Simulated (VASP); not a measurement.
# HfSiSe (P4/nmm) in VASP: single point with r2SCAN

Aim: the single point of HfSiSe with r2SCAN.

All numbers are computed with VASP 6.6.1; they aren't measurements. Logs are shortened: lines on timing, memory, paths and dates and some standing lists are left out, and cuts for length are marked.

**1. The cell of the first run**

The structure is tetragonal, space group P4/nmm (No. 129). Conventional cell: a = 3.570 Å, b = 3.570 Å, c = 8.114 Å, α = 90.00°, β = 90.00°, γ = 90.00°. Si (site symmetry -4m2) has 4 Si at 2.52 Å and 4 Hf at 2.82 Å within 3.3 Å. Within 3.6 Å of Se (site symmetry 4mm) lie 5 Hf at 2.69 to 2.81 Å and 8 Se at 3.14 to 3.57 Å and 4 Si at 3.60 Å. Within 3.6 Å of Hf (site symmetry 4mm) lie 5 Se at 2.69 to 2.81 Å and 4 Si at 2.82 Å and 4 Hf at 3.57 Å.

**2. Single point, r2SCAN**

The input, POSCAR:

```
HfSiSe
1.0
    3.5702440000      0.0000000000      0.0000000000
    0.0000000000      3.5702440000      0.0000000000
    0.0000000000      0.0000000000      8.1141910000
Si Se Hf
2 2 2
Direct
    0.0000000000      0.0000000000      0.0000000000
    0.5000000000      0.5000000000      0.0000000000
    0.0000000000      0.5000000000      0.6150000000
    0.5000000000      0.0000000000      0.3850000000
    0.0000000000      0.5000000000      0.2690000000
    0.5000000000      0.0000000000      0.7310000000
```

The input, INCAR.step1:

```
ALGO = Normal
EDIFF = 1E-5
ENCUT = 550
GGA = PE
GGA_COMPAT = F
ISMEAR = -1
LASPH = T
LCHARG = F
LREAL = F
LWAVE = T
NBANDS = 29
NELM = 120
PREC = Accurate
SIGMA = 0.1
```

The input, INCAR.step2:

```
ALGO = Normal
EDIFF = 1E-6
ENCUT = 550
GGA_COMPAT = F
ISIF = 2
ISMEAR = -1
ISTART = 1
LASPH = T
LCHARG = T
LELF = T
LMIXTAU = T
LREAL = F
LVHAR = T
LWAVE = F
METAGGA = R2SCAN
NBANDS = 29
NELM = 120
PREC = Accurate
SIGMA = 0.1
```

The input, KPOINTS:

```
k-points
0
Gamma
  9 9 4
```

Potentials or basis: VASP PAW PBE potentials, release 64 (Si, Se, Hf_pv).

Started as:

```
cat potpaw_PBE.64/Si/POTCAR potpaw_PBE.64/Se/POTCAR potpaw_PBE.64/Hf_pv/POTCAR > POTCAR
cp INCAR.step1 INCAR
mpirun -np 1 vasp_std > vasp.out
cp INCAR.step2 INCAR
mpirun -np 1 vasp_std > vasp.out
```

OUTCAR:

```text
EDIFF = 1E-6
   ENCUT = 550
   ISIF = 2
   ISMEAR = -1
   ISTART = 1
   LASPH = T
   LREAL = F
   METAGGA = R2SCAN
   NELM = 120
   PREC = Accurate

 ion  position               nearest neighbor table
   1  0.000  0.000  0.000-   2 2.52   2 2.52   2 2.52   2 2.52   5 2.82   6 2.82   6 2.82   5 2.82

   2  0.500  0.500  0.000-   1 2.52   1 2.52   1 2.52   1 2.52   6 2.82   6 2.82   5 2.82   5 2.82

   3  0.000  0.500  0.615-   6 2.69   6 2.69   6 2.69   6 2.69   5 2.81
   4  0.500  0.000  0.385-   5 2.69   5 2.69   5 2.69   5 2.69   6 2.81
   5  0.000  0.500  0.269-   4 2.69   4 2.69   4 2.69   4 2.69   3 2.81   1 2.82   2 2.82   2 2.82
                             1 2.82
   6  0.500  0.000  0.731-   3 2.69   3 2.69   3 2.69   3 2.69   4 2.81   1 2.82   1 2.82   2 2.82
                             2 2.82

  LATTYP: Found a simple tetragonal cell.
 ALAT       =     3.5702440000
 C/A-ratio  =     2.2727272982

  Lattice vectors:

 A1 = (   3.5702440000,   0.0000000000,   0.0000000000)
 A2 = (   0.0000000000,   3.5702440000,   0.0000000000)
 A3 = (   0.0000000000,   0.0000000000,   8.1141910000)

Analysis of symmetry for initial positions (statically):
=====================================================================
 Subroutine PRICEL returns:
 Original cell was already a primitive cell.

 Routine SETGRP: Setting up the symmetry group for a
 simple tetragonal supercell.

 Subroutine GETGRP returns: Found 16 space group operations
 (whereof  8 operations were pure point group operations)
 out of a pool of 16 trial point group operations.

The static configuration has the point symmetry D_2d.
 The point group associated with its full space group is D_4h.

Analysis of symmetry for dynamics (positions and initial velocities):
=====================================================================
 Subroutine PRICEL returns:
 Original cell was already a primitive cell.

 Routine SETGRP: Setting up the symmetry group for a
 simple tetragonal supercell.

 Subroutine GETGRP returns: Found 16 space group operations
 (whereof  8 operations were pure point group operations)
 out of a pool of 16 trial point group operations.

The dynamic configuration has the point symmetry D_2d.
 The point group associated with its full space group is D_4h.

 Subroutine INISYM returns: Found 16 space group operations
 (whereof  8 operations are pure point group operations),
 and found     1 'primitive' translations

----------------------------------------------------------------------------------------

                                     Primitive cell

  volume of cell :     103.4287

  direct lattice vectors                    reciprocal lattice vectors
     3.570244000  0.000000000  0.000000000     0.280092901  0.000000000  0.000000000
     0.000000000  3.570244000  0.000000000     0.000000000  0.280092901  0.000000000
     0.000000000  0.000000000  8.114191000     0.000000000  0.000000000  0.123240875

  length of vectors
     3.570244000  3.570244000  8.114191000     0.280092901  0.280092901  0.123240875

  position of ions in fractional coordinates (direct lattice)
     0.000000000  0.000000000  0.000000000
     0.500000000  0.500000000  0.000000000
     0.000000000  0.500000000  0.615000000
     0.500000000  0.000000000  0.385000000
     0.000000000  0.500000000  0.269000000
     0.500000000  0.000000000  0.731000000

  ion indices of the primitive-cell ions
   primitive index   ion index
                 1           1
                 2           2
                 3           3
                 4           4
                 5           5
                 6           6

----------------------------------------------------------------------------------------

 KPOINTS: k-points

Automatic generation of k-mesh.
 Grid dimensions read from file:
 generate k-points for:    9    9    4

 Generating k-lattice:

  Cartesian coordinates                     Fractional coordinates (reciprocal lattice)
     0.031121433  0.000000000  0.000000000     0.111111111  0.000000000  0.000000000
     0.000000000  0.031121433  0.000000000     0.000000000  0.111111111  0.000000000
     0.000000000  0.000000000  0.030810219     0.000000000  0.000000000  0.250000000

  Length of vectors
     0.031121433  0.031121433  0.030810219

  Shift w.r.t. Gamma in fractional coordinates (k-lattice)
     0.000000000  0.000000000  0.000000000

 Subroutine IBZKPT returns following result:
 ===========================================

 Found     45 irreducible k-points:

 Following reciprocal coordinates:
            Coordinates               Weight
  0.000000  0.000000  0.000000      1.000000
  0.111111  0.000000  0.000000      4.000000
  0.222222  0.000000  0.000000      4.000000
  0.333333  0.000000  0.000000      4.000000
  0.444444  0.000000  0.000000      4.000000
  0.111111  0.111111  0.000000      4.000000
[... 16 lines left out ...]
  0.333333  0.111111  0.250000     16.000000
  0.444444  0.111111  0.250000     16.000000
 [... further k-points ...]
   k-points           NKPTS =     45   k-points in BZ     NKDIM =     45   number of bands    NBANDS=     29
   number of dos      NEDOS =    301   number of ions     NIONS =      6
   total plane-waves  NPLWV =  50176
   dimension x,y,z NGX =    28 NGY =   28 NGZ =   64
   dimension x,y,z NGXF=    56 NGYF=   56 NGZF=  128
   ions per type =               2   2   2
   NGX,Y,Z   is equivalent  to a cutoff of  13.04, 13.04, 13.11 a.u.
   NGXF,Y,Z  is equivalent  to a cutoff of  26.08, 26.08, 26.23 a.u.
 SYSTEM =  unknown system
   PREC   = accura    normal or accurate (medium, high low for compatibility)
   ISTART =      1    job   : 0-new  1-cont  2-samecut
   ICHARG =      0    charge: 1-file 2-atom 10-const
   ISPIN  =      1    spin polarized calculation?
   LNONCOLLINEAR =      F non collinear calculations
   LSORBIT =      F    spin-orbit coupling
   LASPH  =      T    aspherical Exc in radial PAW
   ENCUT  =  550.0 eV  40.42 Ry    6.36 a.u.   6.83  6.83 15.52*2*pi/ulx,y,z
   NELM   =    120;   NELMIN=  2; NELMDL=  0     # of ELM steps
   EDIFF  = 0.1E-05   stopping-criterion for ELM
   LREAL  =      F    real-space projection
   EDIFFG = 0.1E-04   stopping-criterion for IOM
   NSW    =      0    number of steps for IOM
   IBRION =     -1    ionic relax: 0-MD 1-quasi-New 2-CG
   NFREE  =      0    steps in history (QN), initial steepest desc. (CG)
   ISIF   =      2    stress and relaxation
   ISYM   =      2    0-nonsym 1-usesym 2-fastsym
   POTIM  = 0.5000    time-step for ionic-motion
   TEBEG  =    0.0;   TEEND  =   0.0 temperature during run
   PSTRESS=    0.0 pullay stress
   NELECT =      40.0000    total number of electrons
   NUPDOWN=      -1.0000    fix difference up-down
   EMIN   =  10.00;   EMAX   =-10.00  energy-range for DOS
   EFERMI =   0.00;   METHOD = LEGACY
   ISMEAR =    -1;   SIGMA  =   0.10  broadening in eV -4-tet -1-fermi 0-gaus
   EFERMI_NEDOS =   21; number of points for ismear=-14 and -15
   IALGO  =     38    algorithm
   IMIX   =      4    mixing-type and parameters
     AMIX     =   0.40;   BMIX     =  1.00
     AMIX_MAG =   1.60;   BMIX_MAG =  1.00
  volume/ion in A,a.u.               =      17.24       116.33
  Fermi-wavevector in a.u.,A,eV,Ry     =   1.192746  2.253962 19.356220  1.422642
  Thomas-Fermi vector in A             =   2.328776
   LORBIT       =      0    0 simple, 1 ext, 2 COOP (PROOUT), +10 PAW based schemes
   METAGGA = R2SCAN    functional components
   LHFCALC =     F    Hartree Fock is set to
   AEXX    =    0.0000 exact exchange contribution
   IVDW    =     0    specifies the selected vdW correction
   LEPSILON=     F    determine dielectric tensor
   LRPA    =     F    only Hartree local field effects (RPA)
 non-spin polarized calculation
  energy-cutoff  :      550.00
  volume of cell :      103.43
 maximum number of plane-waves:      3062
 NGX is ok and might be reduce to    28
   NGX = 13   NGY = 13   NGZ = 31

 number of electron      40.0000004 magnetization

 Free energy of the ion-electron system (eV)
  ---------------------------------------------------
  ext. energy  EPLUGINS =         0.00000000
  ---------------------------------------------------
  free energy    TOTEN  =      -142.81631722 eV

  energy without entropy =     -142.78992725  energy(sigma->0) =     -142.80312224

 E-fermi :   8.0071     XC(G=0): -12.0297

 val. band max:        8.0054385241   @ k =   0.4444   0.0000   0.5000
 cond. band min:       8.0918034342   @ k =   0.3333   0.0000   0.5000
 fundamental gap:      0.0863649101
 Fermi energy:         8.0071364166

 k-point     1 :       0.0000    0.0000    0.0000
  band No.  band energies     occupation
      1     -24.7169      2.00000
      2     -24.6803      2.00000
      3     -24.6714      2.00000
      4     -24.6714      2.00000
      5     -24.6675      2.00000
      6     -24.6675      2.00000
[... 21 lines left out ...]
     28      12.2088      0.00000
     29      12.7612      0.00000

 k-point     2 :       0.1111    0.0000    0.0000
  band No.  band energies     occupation
      1     -24.7144      2.00000
      2     -24.6913      2.00000
      3     -24.6866      2.00000
      4     -24.6789      2.00000
      5     -24.6691      2.00000
      6     -24.6654      2.00000
[... 21 lines left out ...]
     28      11.7713      0.00000
     29      12.4601      0.00000

 k-point     3 :       0.2222    0.0000    0.0000
  band No.  band energies     occupation
      1     -24.7411      2.00000
      2     -24.7407      2.00000
      3     -24.7015      2.00000
      4     -24.6758      2.00000
      5     -24.6631      2.00000
      6     -24.6602      2.00000
[... 21 lines left out ...]
     28      11.9890      0.00000
     29      12.5468      0.00000

 k-point     4 :       0.3333    0.0000    0.0000
  band No.  band energies     occupation
      1     -24.7972      2.00000
      2     -24.7965      2.00000
      3     -24.6908      2.00000
      4     -24.6734      2.00000
      5     -24.6563      2.00000
      6     -24.6544      2.00000
[... 597 lines left out ...]
     28      11.9936      0.00000
     29      12.3907      0.00000

 k-point    23 :       0.3333    0.1111    0.2500
  band No.  band energies     occupation
      1     -24.7937      2.00000
      2     -24.7932      2.00000
      3     -24.6869      2.00000
      4     -24.6749      2.00000
      5     -24.6734      2.00000
      6     -24.6720      2.00000
[... 21 lines left out ...]
     28      12.1708      0.00000
     29      12.2306      0.00000

 k-point    24 :       0.4444    0.1111    0.2500
  band No.  band energies     occupation
      1     -24.8294      2.00000
      2     -24.8293      2.00000
      3     -24.6780      2.00000
      4     -24.6733      2.00000
      5     -24.6693      2.00000
      6     -24.6686      2.00000
[... 21 lines left out ...]
     28      11.9140      0.00000
     29      12.6802      0.00000

 [... further k-points ...]
[... 5 lines left out ...]
  --------------------------------------------------------------------------------------
  -------------------------------------------------------------------------------------
  Total        4.1104055      4.1104055      1.8170355      0.0000000      0.0000000      0.0000000
  in kB       63.6728415     63.6728415     28.1470558      0.0000000      0.0000000      0.0000000
  external PRESSURE =      51.8309129 kB  Pullay stress =       0.0000000 kB

 VOLUME and BASIS-vectors are now :
 -----------------------------------------------------------------------------
  energy-cutoff  :      550.00
  volume of cell :      103.43
      direct lattice vectors                 reciprocal lattice vectors
     3.570244000  0.000000000  0.000000000     0.280092901  0.000000000  0.000000000
     0.000000000  3.570244000  0.000000000     0.000000000  0.280092901  0.000000000
     0.000000000  0.000000000  8.114191000     0.000000000  0.000000000  0.123240875

 POSITION                                       TOTAL-FORCE (eV/Angst)
 -----------------------------------------------------------------------------------
      0.00000      0.00000      0.00000        -0.000000      0.000000      0.000000
      1.78512      1.78512      0.00000        -0.000000      0.000000      0.000000
      0.00000      1.78512      4.99023        -0.000000      0.000000      0.288613
      1.78512      0.00000      3.12396        -0.000000      0.000000     -0.288613
      0.00000      1.78512      2.18272         0.000000      0.000000     -1.619308
      1.78512      0.00000      5.93147        -0.000000      0.000000      1.619308
 -----------------------------------------------------------------------------------
    total drift:                               -0.000000      0.000000      0.000000

  FREE ENERGIE OF THE ION-ELECTRON SYSTEM (eV)
  ---------------------------------------------------
  free  energy   TOTEN  =      -142.8163172216 eV

  energy  without entropy=     -142.7899272506  energy(sigma->0) =     -142.80312224
```

It took 12 min on 1 thread of Intel Xeon 8259CL, shared host; peak memory 0.33 GiB.

Results:

- Free energy: -142.8163 eV
- Pressure: 5.2 GPa
- Largest force: 1.619 eV/Å
- Band gap on the k mesh: zero (band 20 reaches 8.09 eV, above the bottom of band 21 at 7.96 eV)

Forces on the atoms (eV/Å):
```
Si   0.000  0.000  0.000
Si   0.000  0.000  0.000
Se   0.000  0.000  0.289
Se   0.000  0.000 -0.289
Hf   0.000  0.000 -1.619
Hf   0.000  0.000  1.619
```

Stress tensor (GPa, compression positive):
```
6.37 0.00 0.00
0.00 6.37 0.00
0.00 0.00 2.81
```

Caveat: the PAW data sets were made with another functional, which shifts forces and pressure a little; spin-orbit coupling is left out, which moves the levels of the heavy elements.
